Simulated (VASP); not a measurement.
```xyz
12
Lattice="5.4551 0.0000 0.0000 0.0000 5.4551 0.0000 0.0000 0.0000 5.4551" Properties=species:S:1:pos:R:3 pbc="T T T"
Fe     0.0000     2.7276     2.7276
Fe     2.7276     2.7276     0.0000
Fe     2.7276     0.0000     2.7276
Fe     0.0000     0.0000     0.0000
S      2.1023     0.6253     4.8298
S      3.3528     4.8298     0.6253
S      0.6253     4.8298     2.1023
S      4.8298     0.6253     3.3528
S      4.8298     2.1023     0.6253
S      0.6253     3.3528     4.8298
S      3.3528     3.3528     3.3528
S      2.1023     2.1023     2.1023
```

Method: revPBE GGA, VASP's PBE PAW potentials (set 64) (plane waves; VASP 6.6.1). Run with 300 eV cut-off, 4×4×4 Γ-centred mesh, Fermi-Dirac smearing of 0.020 eV, potentials Fe S.

At this cut-off the stress carries a Pulay error, which pulls relaxed volumes low.

**Question.** Give the stress tensor in GPa (positive for a compressed cell).

**Answer.** 
```
-1.76   0.00   0.00
 0.00  -1.76   0.00
 0.00   0.00  -1.76
```
The pressure is its mean diagonal, -1.76 GPa.

The structure comes from a computed database's FeS2 entry; how it stands against other phases isn't given here. The cell was not relaxed at this level. The run is not spin-polarised, so no magnetic state was tried.
